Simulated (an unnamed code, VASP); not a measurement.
# YMg35 in two plane-wave programs

Wanted: the spread between two codes on one cell, functional and k mesh. The structure shown is the end of the VASP relaxation below.

Method: plane waves, with VASP 6.6.1 beside it; single point at PBEsol, in the unnamed code.

## Step 1: Starting point

The cell holds 36 atoms: 1 Y and 35 Mg. Cell: a = 9.551 Å, b = 9.551 Å, c = 10.221 Å, α = 90.0°, β = 90.0°, γ = 120.0°. It derives from Mg. Nearest the centre at fractional (0.000, 0.000, 0.000): Y1 at 0.00 Å, Mg20 at 3.20 Å, Mg19 at 3.20 Å, Mg36 at 3.20 Å, Mg35 at 3.20 Å, Mg24 at 3.20 Å, Mg23 at 3.20 Å, Mg3 at 3.22 Å.

## Step 2: VASP: relaxation, PBEsol

This run makes the geometry at which the two programs are then compared.

Lines of VASP's logs that name or quote its potential files are left out.

File INCAR:

```
SYSTEM = YMg35
PREC = Normal
ENCUT = 300
EDIFF = 1E-05
NELM = 120
ISMEAR = 1
SIGMA = 0.2
LREAL = Auto
ALGO = Fast
GGA = PS
NBANDS = 68
LASPH = .TRUE.
LORBIT = 11
LWAVE = .FALSE.
LCHARG = .TRUE.
KPAR = 4
IBRION = 2
NSW = 50
ISIF = 2
EDIFFG = -0.03
POTIM = 0.4
MAXMIX = 40
ISYM = 2
```

File POSCAR:

```
YMg35
1.0
    9.5507405364      0.0000000000      0.0000000000
   -4.7753702682      8.2711839294      0.0000000000
    0.0000000000      0.0000000000     10.2209444728
Y Mg
1 35
Direct
    0.0000000000      0.0000000000      0.0000000000
    0.0000000000      0.0000000000      0.5000000000
    0.0000000000      0.3333333300      0.0000000000
    0.0000000000      0.3333333300      0.5000000000
    0.0000000000      0.6666666700      0.0000000000
    0.0000000000      0.6666666700      0.5000000000
    0.3333333300      0.0000000000      0.0000000000
    0.3333333300      0.0000000000      0.5000000000
    0.3333333300      0.3333333300      0.0000000000
    0.3333333300      0.3333333300      0.5000000000
    0.3333333300      0.6666666700      0.0000000000
    0.3333333300      0.6666666700      0.5000000000
    0.6666666700      0.0000000000      0.0000000000
    0.6666666700      0.0000000000      0.5000000000
    0.6666666700      0.3333333300      0.0000000000
    0.6666666700      0.3333333300      0.5000000000
    0.6666666700      0.6666666700      0.0000000000
    0.6666666700      0.6666666700      0.5000000000
    0.1111111100      0.2222222200      0.2500000000
    0.1111111100      0.2222222200      0.7500000000
    0.1111111100      0.5555555600      0.2500000000
    0.1111111100      0.5555555600      0.7500000000
    0.1111111100      0.8888888900      0.2500000000
    0.1111111100      0.8888888900      0.7500000000
    0.4444444400      0.2222222200      0.2500000000
    0.4444444400      0.2222222200      0.7500000000
    0.4444444400      0.5555555600      0.2500000000
    0.4444444400      0.5555555600      0.7500000000
    0.4444444400      0.8888888900      0.2500000000
    0.4444444400      0.8888888900      0.7500000000
    0.7777777800      0.2222222200      0.2500000000
    0.7777777800      0.2222222200      0.7500000000
    0.7777777800      0.5555555600      0.2500000000
    0.7777777800      0.5555555600      0.7500000000
    0.7777777800      0.8888888900      0.2500000000
    0.7777777800      0.8888888900      0.7500000000
```

File KPOINTS:

```
Automatic mesh
0
Gamma
4 4 4
0 0 0
```

The projector-augmented-wave data sets are Y_sv and Mg (PBE family, release 64).

On the command line:

```
$ mpirun -np 4 vasp_std
```

Numbers of over 12 decimals in the logs are rounded to 6 here.

Output:

```text
[banner, memory and clock lines left out]
running    4 mpi-ranks, on    1 nodes
[...]
|                                                                             |
|               ----> ADVICE to this user running VASP <----                  |
|                                                                             |
|     You enforced a specific xc type in the INCAR file but a different       |
|     [... a line on the potential file left out ...]
|     I HOPE YOU KNOW WHAT YOU ARE DOING!                                     |
|                                                                             |

 LDA part: xc-table for (Slater+PW92), standard interpolation
 POSCAR, INCAR and KPOINTS ok, starting setup
[...]
entering main loop
       N       E                     dE             d eps       ncg     rms          rms(c)
DAV:   1     0.725578641099E+02    0.72558E+02   -0.18015E+04  1800   0.579E+02
DAV:   2    -0.586269270350E+02   -0.13118E+03   -0.12094E+03  1928   0.956E+01
DAV:   3    -0.675206841601E+02   -0.88938E+01   -0.85270E+01  2216   0.196E+01
DAV:   4    -0.680118166522E+02   -0.49113E+00   -0.48714E+00  2480   0.398E+00
[...]
RMM:  14    -0.671468833011E+02    0.16276E-03   -0.21767E-04  1849   0.410E-02    0.252E-01
RMM:  15    -0.671467929585E+02    0.90343E-04   -0.19402E-04  1764   0.428E-02    0.736E-02
RMM:  16    -0.671467864294E+02    0.65291E-05   -0.68384E-05  1622   0.192E-02
   1 F= -.67146786E+02 E0= -.67149301E+02  d E =-.671468E+02
[... from here on, the cycles between the ionic steps are left out ...]
   2 F= -.67165722E+02 E0= -.67168410E+02  d E =-.189357E-01
   3 F= -.67203563E+02 E0= -.67206742E+02  d E =-.567768E-01
   4 F= -.67194106E+02 E0= -.67198137E+02  d E =-.473192E-01
   5 F= -.67213412E+02 E0= -.67216963E+02  d E =-.666257E-01
   6 F= -.67216473E+02 E0= -.67220095E+02  d E =-.306065E-02
   7 F= -.67219777E+02 E0= -.67223572E+02  d E =-.636465E-02
[...]
reached required accuracy - stopping structural energy minimisation
```

Parts of OUTCAR (step 2):

```text
  Total        3.3056760      3.3056760      2.4544118      0.0000000      0.0000000      0.0000000
  in kB        6.5595661      6.5595661      4.8703734      0.0000000      0.0000000      0.0000000
  external PRESSURE =       5.9965018 kB  Pullay stress =       0.0000000 kB

 POSITION                                       TOTAL-FORCE (eV/Angst)
 -----------------------------------------------------------------------------------
      0.00000      0.00000      0.00000        -0.000000      0.000000      0.000000
      0.00000      0.00000      5.11047        -0.000000      0.000000      0.000000
     -1.58349      2.80654      0.00000         0.002815      0.006594      0.000000
      7.94891      2.76246      5.11047        -0.002889     -0.016410      0.000000
     -3.13658      5.49658      0.00000         0.007118     -0.000859      0.000000
      6.36682      5.50273      5.11047        -0.015656      0.005703      0.000000
     -1.55310      8.23925      0.00000         0.004303     -0.005734      0.000000
      3.19328      0.00600      5.11047        -0.012767      0.010707      0.000000
      1.58349      2.80654      0.00000        -0.002815      0.006594      0.000000
      1.60183      2.76246      5.11047         0.002889     -0.016410      0.000000
     -0.00000      5.51412      0.00000        -0.000000      0.000000      0.000000
     -0.00000      5.51412      5.11047        -0.000000      0.000000      0.000000
      1.55310      8.23925      0.00000        -0.004303     -0.005734      0.000000
      6.35746      0.00600      5.11047         0.012767      0.010707      0.000000
[...]
-----------------------------------------------------------------------------------
    total drift:                                0.000022     -0.000012      0.000000

  FREE ENERGIE OF THE ION-ELECTRON SYSTEM (eV)
  ---------------------------------------------------
  free  energy   TOTEN  =       -67.2197768145 eV

  energy  without entropy=      -67.2311613557  energy(sigma->0) =      -67.22357166

 reached required accuracy - stopping structural energy minimisation

[... 2 further parts left out ...]
[key lines of the parts left out:]
E-fermi :   2.7312
```

## Step 3: unnamed code: single point, PBEsol

The unnamed code runs on its default PAW (the set named soft_2) files.

The same cell, functional, mesh and smearing now go to the unnamed code, which takes its cutoff from its data sets.

File input.yaml:

```yaml
crystal:
  lattice:
    - [9.55074054, 0.0, 0.0]
    - [-4.77537027, 8.27118393, 0.0]
    - [0.0, 0.0, 10.22094447]
  atoms:
    - { symbol: "Y", position: [0.0, 0.0, 0.0] }
    - { symbol: Mg, position: [0.0, 0.0, 0.5] }
    - { symbol: Mg, position: [0.00386037, 0.33931498, 0.0] }
    - { symbol: Mg, position: [0.99927515, 0.33398618, 0.5] }
    - { symbol: Mg, position: [0.00386037, 0.66454538, 0.0] }
    - { symbol: Mg, position: [0.99927515, 0.66528897, 0.5] }
    - { symbol: Mg, position: [0.33545462, 0.99613963, 0.0] }
    - { symbol: Mg, position: [0.33471103, 0.00072485, 0.5] }
    - { symbol: Mg, position: [0.33545462, 0.33931498, 0.0] }
    - { symbol: Mg, position: [0.33471103, 0.33398618, 0.5] }
    - { symbol: Mg, position: [0.33333333, 0.66666667, 0.0] }
    - { symbol: Mg, position: [0.33333333, 0.66666667, 0.5] }
    - { symbol: Mg, position: [0.66068502, 0.99613963, 0.0] }
    - { symbol: Mg, position: [0.66601382, 0.00072485, 0.5] }
    - { symbol: Mg, position: [0.66666667, 0.33333333, 0.0] }
    - { symbol: Mg, position: [0.66666667, 0.33333333, 0.5] }
    - { symbol: Mg, position: [0.66068502, 0.66454538, 0.0] }
    - { symbol: Mg, position: [0.66601382, 0.66528897, 0.5] }
    - { symbol: Mg, position: [0.11308574, 0.22617147, 0.25378134] }
    - { symbol: Mg, position: [0.11308574, 0.22617147, 0.74621866] }
    - { symbol: Mg, position: [0.11063921, 0.55531961, 0.25318767] }
    - { symbol: Mg, position: [0.11063921, 0.55531961, 0.74681233] }
    - { symbol: Mg, position: [0.11308574, 0.88691426, 0.25378134] }
    - { symbol: Mg, position: [0.11308574, 0.88691426, 0.74621866] }
    - { symbol: Mg, position: [0.44106258, 0.22053129, 0.24874103] }
    - { symbol: Mg, position: [0.44106258, 0.22053129, 0.75125897] }
    - { symbol: Mg, position: [0.44468039, 0.55531961, 0.25318767] }
    - { symbol: Mg, position: [0.44468039, 0.55531961, 0.74681233] }
    - { symbol: Mg, position: [0.44468039, 0.88936079, 0.25318767] }
    - { symbol: Mg, position: [0.44468039, 0.88936079, 0.74681233] }
    - { symbol: Mg, position: [0.77946871, 0.22053129, 0.24874103] }
    - { symbol: Mg, position: [0.77946871, 0.22053129, 0.75125897] }
    - { symbol: Mg, position: [0.77946871, 0.55893742, 0.24874103] }
    - { symbol: Mg, position: [0.77946871, 0.55893742, 0.75125897] }
    - { symbol: Mg, position: [0.77382853, 0.88691426, 0.25378134] }
    - { symbol: Mg, position: [0.77382853, 0.88691426, 0.74621866] }
hamiltonian:
  xc: pbesol
  pseudopotentials: { kind: paw }
kpoints:
  mp_grid: { grid: [4, 4, 4] }
scf:
  occupations: { method: methfessel_paxton, width: 0.2 }
  n_extra_bands: 13
output:
  forces: true
  eigenvalues: true
```

On the command line:

```
$ dft run input.yaml --threads 8 --pin off --max-ram 18432MiB --backend cpu --events-out ev --progress --plain --runs-dir out
```

Output:

```text
scf.n_extra_bands = 13 over 181 filled bands (N_el = 361.0): the run solves 194 bands
Engine: dft, aarch64-unknown-linux-gnu
Pseudopotentials: kind: paw
Pseudopotential: Y, paw, valence charge 11, recommended cutoff 420 eV (normal), Y.paw
Pseudopotential: Mg, paw, valence charge 10, recommended cutoff 420 eV (normal), Mg.paw
Functional definition: PBEsol
  exchange = pbesol_x
  correlation = pbesol_c
Crystal: 36 atoms, lattice volume = 807.413 Å³
Basis set: ecut = 420 eV, 15731 PW (Γ), exchange–correlation on 128×128×144 points (8 copies of the dense FFT grid, shifted against one another)
Bands: 194, of which v1, the nominal top of the filled ones, is band 181 counted from 1 (180 counted from 0)
Symmetry: 12 space group operations
Space group: P-6m2 (ITA 187), of the structure as read, at distance tolerance 9.3e-5 Å
k-points: 12 of 64 (time reversal used)
Non-local potential: Y, projectors of the file, l = 0: 3, l = 1: 2, l = 2: 2, l = 3: 1
Non-local potential: Mg, projectors of the file, l = 0: 3, l = 1: 2, l = 2: 1
PAW form: soft (Blöchl's): semilocal exchange-correlation on the pseudo side does not see the compensation charge
PAW frozen core: Y, regenerated for the run's functional, and the local potential with it (the file was generated under x = pbe(κ = 0.804, μ = 0.219515), c = pbe(β = 0.066725))
PAW frozen core: Mg, regenerated for the run's functional, and the local potential with it (the file was generated under x = pbe(κ = 0.804, μ = 0.219515), c = pbe(β = 0.066725))
PAW one-centre angular grid: Y, 590 points (default); XC on 64 Gauss nodes
PAW one-centre angular grid: Mg, 110 points (default); XC on 64 Gauss nodes
Initial density: superposition of atomic densities (neutral atoms: chi_scale 0, normalization atom), corrected by the library's trained network
Initial wavefunctions: pseudopotential atomic-orbital guess
Functional: x = pbesol(κ = 0.804, μ = 0.123457), c = pbesol(β = 0.046)
SCF iter   1: F=—  HF=-70716.977278 eV  |F-HF|=—  |Δ(HF+E_count)|=         —  Δρ=2.44e-3  dr2=1.24e-1  ethr=1.77e-3  ⟨swp⟩=5.2  Hψ=8074  notcnv=0
preconditioner: auto → Kerker (q_TF=auto, 2.386 Å⁻¹)  [metal: Δε(μ)=0.027 eV  Ē_g=3.519 eV  σ=0.200 eV  W_gap=0.11  n_scr=198 (ndim 8)  ℏωp=11.2 eV  f_vac=0.000  D(μ)=15.30/eV (n_scr^D=84)]
SCF iter   2: F=—  HF=-70716.953701 eV  |F-HF|=—  |Δ(HF+E_count)|=   2.36e-2  S|Δr|=    0.00e0  Δρ=1.11e-3  dr2=3.47e-2  ethr=3.45e-5  ⟨swp⟩=1.9  Hψ=2967  notcnv=0
SCF iter   3: F=—  HF=-70716.948433 eV  |F-HF|=—  |Δ(HF+E_count)|=   5.27e-3  S|Δr|=    0.00e0  Δρ=3.55e-4  dr2=4.13e-3  ethr=9.60e-6  ⟨swp⟩=2.0  Hψ=2599  notcnv=0
SCF iter   4: F=—  HF=-70716.947605 eV  |F-HF|=—  |Δ(HF+E_count)|=   8.28e-4  S|Δr|=    0.00e0  Δρ=5.68e-5  dr2=4.49e-5  ethr=1.14e-6  ⟨swp⟩=2.0  Hψ=2816  notcnv=0
SCF iter   5: F=—  HF=-70716.947779 eV  |F-HF|=—  |Δ(HF+E_count)|=   1.74e-4  S|Δr|=    0.00e0  Δρ=1.16e-5  dr2=1.96e-6  ethr=1.24e-8  ⟨swp⟩=2.0  Hψ=2851  notcnv=0
SCF iter   6: F=—  HF=-70716.947779 eV  |F-HF|=—  |Δ(HF+E_count)|=   2.51e-7  S|Δr|=    0.00e0  Δρ=2.99e-6  dr2=1.27e-7  ethr=5.43e-10  ⟨swp⟩=2.1  Hψ=3501  notcnv=0
SCF iter   7: F=-70716.947779 eV  HF=-70716.947779 eV  |F-HF|=1.20e-8  |Δ(HF+E_count)|=   2.53e-8  S|Δr|=    0.00e0  Δρ=9.51e-7  dr2=1.09e-8  ethr=2.77e-11  ⟨swp⟩=6.8  Hψ=9274  notcnv=0
SCF 1 converged in 7 iterations: F = -70716.947779 eV  dr2 = 1.09e-8
  greatest PAW one-centre occupation: 1.000 electrons in one spin orbital (limit 2), on the Mg atom at site 18 (counted from 0), in its partial waves of l = 0
SCF converged after 7 iterations
Stability not checked: this state was not tested for a lower state beside it, because cold or Methfessel-Paxton smearing, or corrected tetrahedra, fill the levels in a way that the test cannot read (fill_not_monotonic; see scf.lower_state_search)
Free energy (F): -70716.947779 eV
Harris-Foulkes:  -70716.947779 eV  (|F-HF|=1.20e-8)
Internal energy: -70716.958886 eV  (E = F + TS)
E sigma→0 (E₀):  -70716.950556 eV
Entropy (-TS):   0.011107 eV (0.309 meV/atom)
Fermi energy:    5.986771 eV
--- Per-component energies (eV) ---
  E_band       = -12459.532090
  E_kinetic    = 2933.963506
  E_local      = -56875.457150  (includes V_loc(G=0)·N_el)
  E_nonlocal   = 3424.830881
  E_hartree    = 20264.380358
  E_xc         = -1160.547187
  E_vxc        = -1480.321393  (∫ρ·V_xc dr)
  E_paw        = -12616.096203  (= ΣΔE_a)
  E_vpaw       = -991.308518  (= ΣTr[D̂ρ^β])
  E_aug_tail   = -0.000075  (compensation charges beyond the density's cutoff)
  E_ewald      = -26690.241969
  E_core_change = 2.208952  (= ΣΔE_core)
  E_smearing   = 0.011107  (= −TS)
  E_closure    = -0.000000  (closes the sum)
  Σ components = -70716.947779   (vs F -70716.947779, Δ=0.00e0)
--- Forces (eV/Å), atoms counted from 1 ---
  atom   1  Y      0.00000000     0.00000000     0.00000000
  atom   2  Mg     0.00000000    -0.00000000     0.00000000
  atom   3  Mg     0.00355759     0.00559426     0.00000000
  atom   4  Mg    -0.00184976    -0.01667227     0.00000000
  atom   5  Mg     0.00662356     0.00028383     0.00000000
  atom   6  Mg    -0.01536349     0.00673420     0.00000000
  atom   7  Mg     0.00306597    -0.00587809     0.00000000
  atom   8  Mg    -0.01351373     0.00993808     0.00000000
  atom   9  Mg    -0.00355759     0.00559426     0.00000000
  atom  10  Mg     0.00184976    -0.01667227     0.00000000
  atom  11  Mg     0.00000000     0.00000000     0.00000000
  atom  12  Mg     0.00000000    -0.00000000     0.00000000
  atom  13  Mg    -0.00306597    -0.00587809     0.00000000
  atom  14  Mg     0.01351373     0.00993808     0.00000000
  atom  15  Mg     0.00000000    -0.00000000     0.00000000
  atom  16  Mg     0.00000000    -0.00000000     0.00000000
  atom  17  Mg    -0.00662356     0.00028383     0.00000000
  atom  18  Mg     0.01536349     0.00673420     0.00000000
  atom  19  Mg    -0.00000000    -0.00907544     0.00017961
  atom  20  Mg    -0.00000000    -0.00907544    -0.00017961
  atom  21  Mg    -0.00059666    -0.00034448    -0.00199509
  atom  22  Mg    -0.00059666    -0.00034448     0.00199509
  atom  23  Mg    -0.00785956     0.00453772     0.00017961
  atom  24  Mg    -0.00785956     0.00453772    -0.00017961
[...]
atom  29  Mg    -0.00000000     0.00068897    -0.00199509
  atom  30  Mg    -0.00000000     0.00068897     0.00199509
  atom  31  Mg    -0.00090117     0.00052029    -0.01416853
  atom  32  Mg    -0.00090117     0.00052029     0.01416853
  atom  33  Mg     0.00000000    -0.00104058    -0.01416853
  atom  34  Mg     0.00000000    -0.00104058     0.01416853
  atom  35  Mg     0.00785956     0.00453772     0.00017961
  atom  36  Mg     0.00785956     0.00453772    -0.00017961
  max |Σ_I F_I| component: 2.60e-17 eV/Å
--- Band table (eV; the first three rows and the last of 12) ---
  k-point 0: bands = [... 177 lower, 6.1578, 6.1827, 6.2524, 6.3506, 6.3506, 6.3838, 6.5196, 6.5196, ... 9 higher]
  k-point 1: bands = [... 177 lower, 5.6589, 5.8506, 5.8506, 5.9621, 6.0991, 6.1228, 6.1228, 6.2178, ... 9 higher]
  k-point 2: bands = [... 177 lower, 5.6620, 5.6662, 5.6662, 5.7679, 5.7909, 5.9597, 5.9597, 6.8948, ... 9 higher]
  k-point 11: bands = [... 177 lower, 5.1425, 5.5271, 5.7114, 6.1494, 6.1981, 6.2484, 6.3830, 6.8028, ... 9 higher]
```

It took 35 s on 8 threads of Arm Neoverse N1, shared host; peak memory 5.6 GiB; 4.6 min of CPU time.

## Step 4: Side by side

Known differences besides the potentials themselves: the data sets hold 361 valence electrons in the unnamed code (default PAW (the set named soft_2) files) and 81 in VASP; the cutoff is 420 eV in the unnamed code and 300 eV in VASP (PREC = Normal, projectors in real space); the unnamed code makes its cores anew for this functional, VASP keeps those of its PBE data sets. Total energies have different zeros and are not compared.

## Step 5: Results

| Item | Value |
| --- | --- |
| r.m.s. force difference (single point, PBEsol) | 0.55 meV/Å |

The r.m.s. force difference is 0.55 meV/Å (single point, PBEsol), within the 12 meV/Å picked in this series as the mark of a large difference. How closely two codes agree says nothing of how well the functional describes the real material.

[Lines on the potential files, build, host, timing and source positions are cut from VASP's logs without a mark.]

[Logs are printed without paths, hosts, clocks, repeated set-up lines and the standing remarks that a program may print on its own settings, such as how far it seeks lower states.]

[Hosts, paths, dates, database ids (printed as entryN), source tags and the programs' standing remarks are cut or masked in the printed files.]
